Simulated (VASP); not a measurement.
```yaml
crystal:
  lattice:
    - [3.05475, 0.00000, 0.00000]
    - [-1.52737, 2.64549, 0.00000]
    - [0.00000, 0.00000, 4.65452]
  atoms:
    - { symbol: C, position: [0.00000, 0.00000, 0.00000] }
    - { symbol: W, position: [0.33333, 0.66667, 0.25414] }
    - { symbol: W, position: [0.66667, 0.33333, 0.74586] }
```

Level of theory: r2SCAN meta-GGA, VASP's PBE PAW potentials (set 64) (plane waves; VASP 6.6.1). Settings: 520 eV cut-off, 13×13×8 Γ-centred mesh, tetrahedra with Blöchl corrections, potentials C W_sv.

Problem. Give the energies of bands 11 to 19 at the high-symmetry points, in eV from the Fermi level.

Solution. 
```json
[
 {"band": "11", "Γ": "-5.83", "M": "-6.27", "K": "-7.41", "A": "-6.17", "L": "-6.59", "H": "-7.88"},
 {"band": "12", "Γ": "-5.83", "M": "-6.21", "K": "-5.73", "A": "-6.17", "L": "-5.69", "H": "-6.15"},
 {"band": "13", "Γ": "-4.40", "M": "-5.78", "K": "-4.62", "A": "-3.50", "L": "-4.33", "H": "-3.37"},
 {"band": "14", "Γ": "-1.55", "M": "-3.79", "K": "-3.88", "A": "-3.07", "L": "-2.97", "H": "-3.05"},
 {"band": "15", "Γ": "-1.48", "M": "-1.99", "K": "-3.88", "A": "-2.43", "L": "-2.75", "H": "-3.05"},
 {"band": "16", "Γ": "-1.48", "M": "1.48", "K": "1.02", "A": "-2.43", "L": "-0.61", "H": "-0.42"},
 {"band": "17", "Γ": "-1.17", "M": "2.37", "K": "1.02", "A": "1.02", "L": "0.21", "H": "0.56"},
 {"band": "18", "Γ": "-1.17", "M": "2.66", "K": "2.40", "A": "1.02", "L": "2.16", "H": "0.56"},
 {"band": "19", "Γ": "0.57", "M": "3.27", "K": "2.42", "A": "1.74", "L": "2.72", "H": "3.55"}
]
```

It has no gap at this level: it comes out as a metal or semimetal.

The structure was generated: W2C was put into the CdI2 type (P-3m1), which need not be its known phase. It was relaxed first, which changed the volume by -12 %.
